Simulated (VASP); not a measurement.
# HfIBr in VASP: notebook

One slab, HfIBr, is run at these levels: PBE+D3(BJ); tasks: single point.

Program: VASP 6.6.1. These are calculated values, not measurements. Logs are shortened: lines on timing, memory, paths and dates and some standing lists are left out, and cuts for length are marked.

**1. The cell of the first run**

The cell holds a slab with vacuum, 3 atoms: a = 3.716 Å, b = 3.584 Å, c = 32.000 Å, α = 90.00°, β = 90.00°, γ = 121.22°.

The cell was built by a generator and needn't be a form met in nature.

**2. Single point, PBE+D3(BJ) (strain along x +0.050, atoms relaxed)**

INCAR reads:

```
ALGO = Fast
DIPOL = 0.5 0.5 0.500
EDIFF = 1E-7
ENCUT = 520
GGA = PE
IDIPOL = 3
ISIF = 2
ISMEAR = 0
IVDW = 12
LASPH = T
LCHARG = F
LDIPOL = T
LREAL = F
LWAVE = F
NBANDS = 19
NELM = 100
PREC = Accurate
SIGMA = 0.1
```

KPOINTS reads:

```
k-points
0
Gamma
  15 15 1
```

POSCAR reads:

```
HfIBr
1.0
    3.7160459222      0.0000000000      0.0000000000
   -1.8580229611      3.0649430193      0.0000000000
    0.0000000000      0.0000000000     32.0000000000
Hf Br I
1 1 1
Direct
    0.0003284418      0.0006568836      0.5019408982
    0.3387178222      0.6774356443      0.5595590540
    0.6609537360      0.3219074721      0.4385000477
```

Potentials or basis: VASP PAW PBE potentials, release 64 (Hf_pv, Br, I).

Started as:

```
> cat potpaw_PBE.64/Hf_pv/POTCAR potpaw_PBE.64/Br/POTCAR potpaw_PBE.64/I/POTCAR > POTCAR
> mpirun -np 1 vasp_std > vasp.out
```

OUTCAR:

```text
EDIFF = 1E-7
   ENCUT = 520
   GGA = PE
   ISIF = 2
   ISMEAR = 0
   IVDW = 12
   LASPH = T
   LREAL = F
   NELM = 100
   PREC = Accurate
 IVDW          = 12

 ion  position               nearest neighbor table
   1  0.000  0.001  0.502-   2 2.78   2 2.80   2 2.80   3 2.91   3 2.92   3 2.92
   2  0.339  0.677  0.560-   1 2.78   1 2.80   1 2.80
   3  0.661  0.322  0.439-   1 2.91   1 2.92   1 2.92

  Warning from LATTYP: Monoclinic adjustment (A1->A3, A2->A1, A3->A2)!
  LATTYP: Found a base centered orthorhombic cell.
 ALAT       =     3.7160459222
 B/A-ratio  =     1.6495721977
 C/A-ratio  =     8.6113037002

  Lattice vectors:

 A1 = (   1.8580229611,  -3.0649430193,   0.0000000000)
 A2 = (   1.8580229611,   3.0649430193,   0.0000000000)
 A3 = (   0.0000000000,   0.0000000000,  32.0000000000)

Analysis of symmetry for initial positions (statically):
=====================================================================
 Subroutine PRICEL returns:
 Original cell was already a primitive cell.

 Routine SETGRP: Setting up the symmetry group for a
 base centered orthorhombic supercell.

 Subroutine GETGRP returns: Found  2 space group operations
 (whereof  2 operations were pure point group operations)
 out of a pool of  8 trial point group operations.

The static configuration has the point symmetry C_1h.

Analysis of symmetry for dynamics (positions and initial velocities):
=====================================================================
 Subroutine PRICEL returns:
 Original cell was already a primitive cell.

 Routine SETGRP: Setting up the symmetry group for a
 base centered orthorhombic supercell.

 Subroutine GETGRP returns: Found  2 space group operations
 (whereof  2 operations were pure point group operations)
 out of a pool of  8 trial point group operations.

The dynamic configuration has the point symmetry C_1h.

 Subroutine INISYM returns: Found  2 space group operations
 (whereof  2 operations are pure point group operations),
 and found     1 'primitive' translations

----------------------------------------------------------------------------------------

                                     Primitive cell

  volume of cell :     364.4630

  direct lattice vectors                    reciprocal lattice vectors
     3.716045922  0.000000000  0.000000000     0.269103241  0.163135170  0.000000000
    -1.858022961  3.064943019  0.000000000     0.000000000  0.326270340  0.000000000
     0.000000000  0.000000000 32.000000000     0.000000000  0.000000000  0.031250000

  length of vectors
[... 93 lines left out ...]
   TEBEG  =    0.0;   TEEND  =   0.0 temperature during run
   PSTRESS=    0.0 pullay stress
   NELECT =      24.0000    total number of electrons
   NUPDOWN=      -1.0000    fix difference up-down
   EMIN   =  10.00;   EMAX   =-10.00  energy-range for DOS
   EFERMI =   0.00;   METHOD = LEGACY
   ISMEAR =     0;   SIGMA  =   0.10  broadening in eV -4-tet -1-fermi 0-gaus
   EFERMI_NEDOS =   21; number of points for ismear=-14 and -15
   IALGO  =     68    algorithm
   IMIX   =      4    mixing-type and parameters
     AMIX     =   0.40;   BMIX     =  1.00
     AMIX_MAG =   1.60;   BMIX_MAG =  1.00
  volume/ion in A,a.u.               =     121.49       819.84
  Fermi-wavevector in a.u.,A,eV,Ry     =   0.661090  1.249279  5.946295  0.437040
  Thomas-Fermi vector in A             =   1.733741
   LORBIT       =      0    0 simple, 1 ext, 2 COOP (PROOUT), +10 PAW based schemes
   GGA     = PE    functional components
   LHFCALC =     F    Hartree Fock is set to
   AEXX    =    0.0000 exact exchange contribution
   IVDW    =    12    specifies the selected vdW correction
   LEPSILON=     F    determine dielectric tensor
   LRPA    =     F    only Hartree local field effects (RPA)
 non-spin polarized calculation
 RMM-DIIS sequential band-by-band and
 Gauss-broadening in eV      SIGMA  =   0.10
  energy-cutoff  :      520.00
  volume of cell :      364.46
 maximum number of plane-waves:      9885
   NGX = 13   NGY = 13   NGZ =119

 number of electron      24.0000001 magnetization

 dipolmoment           0.000000      0.000000      0.018449 electrons x Angstroem

 Free energy of the ion-electron system (eV)
  ---------------------------------------------------
  ext. energy  EPLUGINS =         0.00000000
  ---------------------------------------------------
  free energy    TOTEN  =       -15.30838511 eV

  energy without entropy =      -15.29883093  energy(sigma->0) =      -15.30360802

 E-fermi :  -1.3011     XC(G=0):  -2.5155

 val. band max:       -1.3167522176   @ k =   0.2667   0.3333   0.0000
 cond. band min:      -1.2963538845   @ k =   0.3333   0.2667   0.0000
 fundamental gap:      0.0203983332
 Fermi energy:        -1.3011222979

 k-point     1 :       0.0000    0.0000    0.0000
  band No.  band energies     occupation
      1     -33.3170      2.00000
      2     -33.2165      2.00000
      3     -33.1427      2.00000
      4     -18.6847      2.00000
      5     -16.6620      2.00000
      6      -8.4800      2.00000
[... 505 lines left out ...]
      6      -8.0580      2.00000
[... 11 lines left out ...]
     18       2.2054      0.00000
     19       2.4703      0.00000

 [... further k-points ...]

------------------------ aborting loop because EDIFF is reached ----------------------------------------

 vacuum level on the upper side and lower side of the slab       (xc-potential included)         0.137        -0.151

 Edisp (eV)   -0.81304

 E8    (eV) :    -0.3982

  FORCE on cell =-STRESS in cart. coord.  units (eV):
  Direction    XX          YY          ZZ          XY          YZ          ZX
  --------------------------------------------------------------------------------------
  -------------------------------------------------------------------------------------
  Total      -2.34360    -0.59099    -0.22038     0.00000     0.01188     0.00000
  in kB     -10.30244    -2.59801    -0.96877     0.00000     0.05224     0.00000
  external pressure =       -4.62 kB  Pullay stress =        0.00 kB

 VOLUME and BASIS-vectors are now :
 -----------------------------------------------------------------------------
  energy-cutoff  :      520.00
  volume of cell :      364.46
      direct lattice vectors                 reciprocal lattice vectors
     3.716045922  0.000000000  0.000000000     0.269103241  0.163135170  0.000000000
    -1.858022961  3.064943019  0.000000000     0.000000000  0.326270340  0.000000000
     0.000000000  0.000000000 32.000000000     0.000000000  0.000000000  0.031250000

 POSITION                                       TOTAL-FORCE (eV/Angst)
 -----------------------------------------------------------------------------------
      0.00000      0.00201     16.06211        -0.000000     -0.005475     -0.002702
      0.00000      2.07630     17.90589         0.000000      0.005932     -0.053623
      1.85802      0.98663     14.03200         0.000000     -0.000457      0.056325
 -----------------------------------------------------------------------------------
    total drift:                               -0.000000      0.000077     -0.000204

  FREE ENERGIE OF THE ION-ELECTRON SYSTEM (eV)
  ---------------------------------------------------
  free  energy   TOTEN  =       -16.1214238515 eV

  energy  without entropy=      -16.1118696764  energy(sigma->0) =      -16.11664676

 vacuum level on the upper side and lower side of the slab         2.278         1.984
```

Wall time 9.9 min (1 thread of Intel Xeon Platinum 8375C at 2.90GHz (Ice Lake), shared host); peak memory 0.83 GiB.

Results:

| Quantity | Value |
| --- | --- |
| Free energy | -16.1214 eV |
| Largest force | 0.056 eV/Å |
| Band gap on the k mesh | none (metal or under the smearing width) |
| Dispersion energy per atom | -0.271 eV |

Forces on the atoms (eV/Å):
```
Hf   0.000 -0.005 -0.003
Br   0.000  0.006 -0.054
I    0.000  0.000  0.056
```

The run has no spin-orbit coupling, so splittings on Hf, I are missing.

**3. Single point, PBE+D3(BJ) (strain along x -0.020, atoms relaxed)**

INCAR reads:

```
PREC = Accurate
ENCUT = 520
EDIFF = 1E-7
ISMEAR = 0
SIGMA = 0.1
LREAL = False
LASPH = True
NELM = 100
ALGO = Fast
ISIF = 2
LWAVE = False
LCHARG = False
LDIPOL = True
IDIPOL = 3
DIPOL = 0.5 0.5 0.500
GGA = PE
IVDW = 12
NBANDS = 19
```

KPOINTS reads:

```
Automatic mesh
0
Gamma
  15 15 1
```

POSCAR reads:

```
HfIBr
1.0
    3.4683095274      0.0000000000      0.0000000000
   -1.7341547637      3.0649430193      0.0000000000
    0.0000000000      0.0000000000     32.0000000000
Hf Br I
1 1 1
Direct
   -0.0001737049     -0.0003474098      0.5019676933
    0.3312294265      0.6624588531      0.5612278327
    0.6689442783      0.3378885567      0.4368044739
```

Potentials or basis: VASP PAW PBE potentials, release 64 (Hf_pv, Br, I).

Started as:

```
> cat potpaw_PBE.64/Hf_pv/POTCAR potpaw_PBE.64/Br/POTCAR potpaw_PBE.64/I/POTCAR > POTCAR
> mpirun -np 1 vasp_std > vasp.out
```

OUTCAR:

```text
PREC = Accurate
   ENCUT = 520
   EDIFF = 1E-7
   ISMEAR = 0
   LREAL = False
   LASPH = True
   NELM = 100
   ISIF = 2
   GGA = PE
   IVDW = 12
 IVDW          = 12

 ion  position               nearest neighbor table
   1  1.000  1.000  0.502-   2 2.77   2 2.77   2 2.78   3 2.90   3 2.90   3 2.91
   2  0.331  0.662  0.561-   1 2.77   1 2.77   1 2.78
   3  0.669  0.338  0.437-   1 2.90   1 2.90   1 2.91

  LATTYP: Found a base centered orthorhombic cell.
 ALAT       =     3.4683095274
 B/A-ratio  =     1.7673987832
 C/A-ratio  =     9.2263968216

  Lattice vectors:

 A1 = (   1.7341547637,  -3.0649430193,   0.0000000000)
 A2 = (   1.7341547637,   3.0649430193,   0.0000000000)
 A3 = (   0.0000000000,   0.0000000000,  32.0000000000)

Analysis of symmetry for initial positions (statically):
=====================================================================
 Subroutine PRICEL returns:
 Original cell was already a primitive cell.

 Routine SETGRP: Setting up the symmetry group for a
 base centered orthorhombic supercell.

 Subroutine GETGRP returns: Found  2 space group operations
 (whereof  2 operations were pure point group operations)
 out of a pool of  8 trial point group operations.

The static configuration has the point symmetry C_1h.

Analysis of symmetry for dynamics (positions and initial velocities):
=====================================================================
 Subroutine PRICEL returns:
 Original cell was already a primitive cell.

 Routine SETGRP: Setting up the symmetry group for a
 base centered orthorhombic supercell.

 Subroutine GETGRP returns: Found  2 space group operations
 (whereof  2 operations were pure point group operations)
 out of a pool of  8 trial point group operations.

The dynamic configuration has the point symmetry C_1h.

 Subroutine INISYM returns: Found  2 space group operations
 (whereof  2 operations are pure point group operations),
 and found     1 'primitive' translations

----------------------------------------------------------------------------------------

                                     Primitive cell

  volume of cell :     340.1655

  direct lattice vectors                    reciprocal lattice vectors
     3.468309527  0.000000000  0.000000000     0.288324901  0.163135170  0.000000000
    -1.734154764  3.064943019  0.000000000     0.000000000  0.326270340  0.000000000
     0.000000000  0.000000000 32.000000000     0.000000000  0.000000000  0.031250000

  length of vectors
     3.468309527  3.521529278 32.000000000     0.331276821  0.326270340  0.031250000

  position of ions in fractional coordinates (direct lattice)
     0.999826295  0.999652590  0.501967693
     0.331229427  0.662458853  0.561227833
     0.668944278  0.337888557  0.436804474

  ion indices of the primitive-cell ions
   primitive index   ion index
                 1           1
                 2           2
                 3           3

----------------------------------------------------------------------------------------

 KPOINTS: Automatic mesh

Automatic generation of k-mesh.
 Grid dimensions read from file:
 generate k-points for:   15   15    1

 Generating k-lattice:

[... 40 lines left out ...]
  0.000000  0.133333  0.000000      2.000000
  0.066667  0.133333  0.000000      4.000000
 [... further k-points ...]
   k-points           NKPTS =     64   k-points in BZ     NKDIM =     64   number of bands    NBANDS=     19
   number of dos      NEDOS =    301   number of ions     NIONS =      3
   total plane-waves  NPLWV = 188160
   dimension x,y,z NGX =    28 NGY =   28 NGZ =  240
   dimension x,y,z NGXF=    56 NGYF=   56 NGZF=  480
   ions per type =               1   1   1
   NGX,Y,Z   is equivalent  to a cutoff of  13.42, 13.22, 12.47 a.u.
   NGXF,Y,Z  is equivalent  to a cutoff of  26.84, 26.44, 24.94 a.u.
 SYSTEM =  unknown system
   PREC   = accura    normal or accurate (medium, high low for compatibility)
   ISTART =      0    job   : 0-new  1-cont  2-samecut
   ICHARG =      2    charge: 1-file 2-atom 10-const
   ISPIN  =      1    spin polarized calculation?
   LNONCOLLINEAR =      F non collinear calculations
   LSORBIT =      F    spin-orbit coupling
   LASPH  =      T    aspherical Exc in radial PAW
   ENCUT  =  520.0 eV  38.22 Ry    6.18 a.u.   6.45  6.55 59.50*2*pi/ulx,y,z
   NELM   =    100;   NELMIN=  2; NELMDL= -5     # of ELM steps
   EDIFF  = 0.1E-06   stopping-criterion for ELM
   LREAL  =      F    real-space projection
   EDIFFG = 0.1E-05   stopping-criterion for IOM
   NSW    =      0    number of steps for IOM
   IBRION =     -1    ionic relax: 0-MD 1-quasi-New 2-CG
   NFREE  =      0    steps in history (QN), initial steepest desc. (CG)
   ISIF   =      2    stress and relaxation
   ISYM   =      2    0-nonsym 1-usesym 2-fastsym
   POTIM  = 0.5000    time-step for ionic-motion
   TEBEG  =    0.0;   TEEND  =   0.0 temperature during run
   PSTRESS=    0.0 pullay stress
   NELECT =      24.0000    total number of electrons
   NUPDOWN=      -1.0000    fix difference up-down
   EMIN   =  10.00;   EMAX   =-10.00  energy-range for DOS
   EFERMI =   0.00;   METHOD = LEGACY
   ISMEAR =     0;   SIGMA  =   0.10  broadening in eV -4-tet -1-fermi 0-gaus
   EFERMI_NEDOS =   21; number of points for ismear=-14 and -15
   IALGO  =     68    algorithm
   IMIX   =      4    mixing-type and parameters
     AMIX     =   0.40;   BMIX     =  1.00
     AMIX_MAG =   1.60;   BMIX_MAG =  1.00
  volume/ion in A,a.u.               =     113.39       765.18
  Fermi-wavevector in a.u.,A,eV,Ry     =   0.676470  1.278343  6.226183  0.457612
  Thomas-Fermi vector in A             =   1.753792
   LORBIT       =      0    0 simple, 1 ext, 2 COOP (PROOUT), +10 PAW based schemes
   GGA     = PE    functional components
   LHFCALC =     F    Hartree Fock is set to
   AEXX    =    0.0000 exact exchange contribution
   IVDW    =    12    specifies the selected vdW correction
   LEPSILON=     F    determine dielectric tensor
   LRPA    =     F    only Hartree local field effects (RPA)
 non-spin polarized calculation
 RMM-DIIS sequential band-by-band and
 Gauss-broadening in eV      SIGMA  =   0.10
  energy-cutoff  :      520.00
  volume of cell :      340.17
 maximum number of plane-waves:      9263
 NGX is ok and might be reduce to    28
   NGX = 13   NGY = 13   NGZ =119

 number of electron      23.9999999 magnetization

 dipolmoment           0.000000      0.000000      0.018548 electrons x Angstroem

 Free energy of the ion-electron system (eV)
  ---------------------------------------------------
  ext. energy  EPLUGINS =         0.00000000
  ---------------------------------------------------
  free energy    TOTEN  =       -15.30796764 eV

  energy without entropy =      -15.30033549  energy(sigma->0) =      -15.30415156

 E-fermi :  -1.2595     XC(G=0):  -2.6178

 val. band max:       -1.2608642970   @ k =   0.2000   0.2000   0.0000
 cond. band min:      -1.2107028224   @ k =   0.2000   0.1333   0.0000
 fundamental gap:      0.0501614746
 Fermi energy:        -1.2594571539

 k-point     1 :       0.0000    0.0000    0.0000
  band No.  band energies     occupation
      1     -33.1070      2.00000
      2     -32.8994      2.00000
      3     -32.8648      2.00000
      4     -18.6345      2.00000
      5     -16.7276      2.00000
      6      -8.5295      2.00000
[... 505 lines left out ...]
      6      -8.0685      2.00000
[... 11 lines left out ...]
     18       2.4071      0.00000
     19       2.6607      0.00000

 [... further k-points ...]

------------------------ aborting loop because EDIFF is reached ----------------------------------------

 vacuum level on the upper side and lower side of the slab       (xc-potential included)         0.148        -0.163

 Edisp (eV)   -0.86270

 E8    (eV) :    -0.4220

  FORCE on cell =-STRESS in cart. coord.  units (eV):
  Direction    XX          YY          ZZ          XY          YZ          ZX
  --------------------------------------------------------------------------------------
  -------------------------------------------------------------------------------------
  Total       1.06879     0.05954    -0.20841     0.00000    -0.00084     0.00000
  in kB       5.03399     0.28042    -0.98160     0.00000    -0.00394     0.00000
  external pressure =        1.44 kB  Pullay stress =        0.00 kB

 VOLUME and BASIS-vectors are now :
 -----------------------------------------------------------------------------
  energy-cutoff  :      520.00
  volume of cell :      340.17
      direct lattice vectors                 reciprocal lattice vectors
     3.468309527  0.000000000  0.000000000     0.288324901  0.163135170  0.000000000
    -1.734154764  3.064943019  0.000000000     0.000000000  0.326270340  0.000000000
     0.000000000  0.000000000 32.000000000     0.000000000  0.000000000  0.031250000

 POSITION                                       TOTAL-FORCE (eV/Angst)
 -----------------------------------------------------------------------------------
      1.73415      3.06388     16.06297        -0.000000      0.004136      0.000999
     -0.00000      2.03040     17.95929         0.000000     -0.002401     -0.050920
      1.73415      1.03561     13.97774         0.000000     -0.001735      0.049921
 -----------------------------------------------------------------------------------
    total drift:                                0.000000     -0.000029      0.000129

  FREE ENERGIE OF THE ION-ELECTRON SYSTEM (eV)
  ---------------------------------------------------
  free  energy   TOTEN  =       -16.1706629685 eV

  energy  without entropy=      -16.1630308181  energy(sigma->0) =      -16.16684689

 vacuum level on the upper side and lower side of the slab         2.421         2.105
```

stdout:

```text
POSCAR found type information on POSCAR HfBrI
 POSCAR found :  3 types and       3 ions
 scaLAPACK will be used
 LDA part: xc-table for (Slater+PW92), standard interpolation
 POSCAR, INCAR and KPOINTS ok, starting setup
 FFT: planning ... GRIDC
 FFT: planning ... GRID_SOFT
 FFT: planning ... GRID
 WAVECAR not read
 entering main loop
```

Wall time 7.9 min (1 thread of AMD EPYC 9R45 (Zen 5), shared host); peak memory 0.78 GiB.

What came out:

| Item | Value |
| --- | --- |
| Free energy | -16.1707 eV |
| Largest force | 0.051 eV/Å |
| Band gap on the k mesh | none (metal or under the smearing width) |
| Dispersion energy per atom | -0.288 eV |

Forces on the atoms (eV/Å):
```
Hf   0.000  0.004  0.001
Br   0.000 -0.002 -0.051
I    0.000 -0.002  0.050
```

Levels at points of the mesh, in eV from the Fermi level:
```csv
k point,band 10,band 11,band 12,band 13,band 14,band 15
"(0.00, 0.00, 0.00)",-1.73,-1.55,-1.28,0.64,0.89,2.09
```
